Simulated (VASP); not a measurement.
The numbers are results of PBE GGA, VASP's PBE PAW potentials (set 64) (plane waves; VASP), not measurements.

Input for VASP

File KPOINTS:
```
Automatic mesh
0
Gamma
8 8 8
0 0 0
```

INCAR:
```
! general
SYSTEM   =  TiCo
PREC     =  Accurate
ENCUT    =  300
LREAL    =  .FALSE.   ! projection in real space or not
LASPH    =  .TRUE.

! electronic loop
EDIFF    =  1E-6   ! SCF stop (eV)
NELM     =  100   ! most electronic steps
ALGO     =  Normal   ! blocked Davidson
LMAXMIX  =  4

! smearing
ISMEAR   =  0
SIGMA    =  0.1

! functional
GGA      =  PE   ! PBE

! spin
ISPIN    =  2

! ions
ISIF     =  2   ! forces and stress, cell fixed

! output
LWAVE    =  .FALSE.
LCHARG   =  .FALSE.
LORBIT   =  11   ! lm-projected
```

### POSCAR
```
TiCo
5.9101080
  0.5000000000   0.0000000000   0.0000000000
  0.0000000000   0.5000000000   0.0000000000
  0.0000000000   0.0000000000   0.5000000000
Ti Co
1 1
direct
  0.0000000000   0.0000000000   0.0000000000
  0.5000000000   0.5000000000   0.5000000000
```

POTCAR, in this order: Ti_sv Co (PBE.64 set). Program: vasp_std. The INCAR's line for the spin-polarised start is left out here.

The run wrote:

OSZICAR:
```
       N       E                     dE             d eps       ncg     rms          rms(c)
DAV:   1     0.116714724089E+03    0.11671E+03   -0.74307E+03  2248   0.116E+03
DAV:   2    -0.119322582030E+02   -0.12865E+03   -0.12542E+03  2528   0.311E+02
DAV:   3    -0.168480566767E+02   -0.49158E+01   -0.48822E+01  2656   0.696E+01
DAV:   4    -0.170091198648E+02   -0.16106E+00   -0.16096E+00  2984   0.108E+01
DAV:   5    -0.170128817897E+02   -0.37619E-02   -0.37619E-02  2760   0.135E+00    0.173E+01
DAV:   6    -0.174420247571E+02   -0.42914E+00   -0.18522E+01  2288   0.589E+01    0.135E+01
DAV:   7    -0.166793018551E+02    0.76272E+00   -0.19169E+01  2872   0.467E+01    0.130E+01
DAV:   8    -0.156470523701E+02    0.10322E+01   -0.52619E+00  2968   0.236E+01    0.235E+00
DAV:   9    -0.156365720614E+02    0.10480E-01   -0.22897E-01  3216   0.480E+00    0.175E+00
DAV:  10    -0.156325594346E+02    0.40126E-02   -0.35492E-02  2568   0.204E+00    0.863E-01
DAV:  11    -0.156302015085E+02    0.23579E-02   -0.10569E-02  3088   0.117E+00    0.198E-01
DAV:  12    -0.156304913289E+02   -0.28982E-03   -0.27480E-03  2680   0.560E-01    0.142E-01
DAV:  13    -0.156305270658E+02   -0.35737E-04   -0.32865E-04  2680   0.208E-01    0.146E-01
DAV:  14    -0.156304236356E+02    0.10343E-03   -0.15037E-04  2968   0.121E-01    0.140E-01
DAV:  15    -0.156302613800E+02    0.16226E-03   -0.37004E-04  2960   0.180E-01    0.899E-02
DAV:  16    -0.156301568766E+02    0.10450E-03   -0.72504E-04  2896   0.275E-01    0.289E-02
DAV:  17    -0.156302003809E+02   -0.43504E-04   -0.57920E-05  2952   0.781E-02    0.195E-02
DAV:  18    -0.156301974398E+02    0.29411E-05   -0.16638E-05  2512   0.407E-02    0.469E-03
DAV:  19    -0.156301979890E+02   -0.54924E-06   -0.95350E-07  1208   0.106E-02
   1 F= -.15630198E+02 E0= -.15622183E+02  d E =-.160297E-01  mag=     0.3587
```

File OUTCAR:
```
------------------------ aborting loop because EDIFF is reached ----------------------------------------
  FORCE on cell =-STRESS in cart. coord.  units (eV):
  Direction    XX          YY          ZZ          XY          YZ          ZX
  --------------------------------------------------------------------------------------
  Total        0.5001647      0.5001647      0.5001647      0.0000000      0.0000000     -0.0000000
  in kB       31.0547042     31.0547042     31.0547042      0.0000000      0.0000000     -0.0000000
  external PRESSURE =      31.0547042 kB  Pullay stress =       0.0000000 kB
  volume of cell :       25.80
      direct lattice vectors                 reciprocal lattice vectors
     2.955054000  0.000000000  0.000000000     0.338403291  0.000000000  0.000000000
     0.000000000  2.955054000  0.000000000     0.000000000  0.338403291  0.000000000
     0.000000000  0.000000000  2.955054000     0.000000000  0.000000000  0.338403291
 POSITION                                       TOTAL-FORCE (eV/Angst)
 -----------------------------------------------------------------------------------
      0.00000      0.00000      0.00000         0.000000      0.000000      0.000000
      1.47753      1.47753      1.47753         0.000000      0.000000      0.000000
 -----------------------------------------------------------------------------------
    total drift:                                0.000000     -0.000000      0.000000
  FREE ENERGIE OF THE ION-ELECTRON SYSTEM (eV)
  ---------------------------------------------------
  free  energy   TOTEN  =       -15.6301979890 eV

  energy  without entropy=      -15.6141683248  energy(sigma->0) =      -15.62218316

 total charge

# of ion       s       p       d       tot
------------------------------------------
    1        2.244   6.191   1.878  10.313
    2        0.533   0.470   7.338   8.341
--------------------------------------------------
tot          2.777   6.661   9.216  18.655

 magnetization (x)

# of ion       s       p       d       tot
------------------------------------------
    1       -0.002  -0.008  -0.027  -0.038
    2        0.014  -0.006   0.422   0.430
--------------------------------------------------
tot          0.011  -0.014   0.395   0.392
```
(Selected blocks of OUTCAR.)

At this cut-off the stress carries a Pulay error, which pulls relaxed volumes low. The run has a spin-polarised start.

The structure comes from a computed database's TiCo entry; how it stands against other phases isn't given here. The cell was not relaxed at this level.
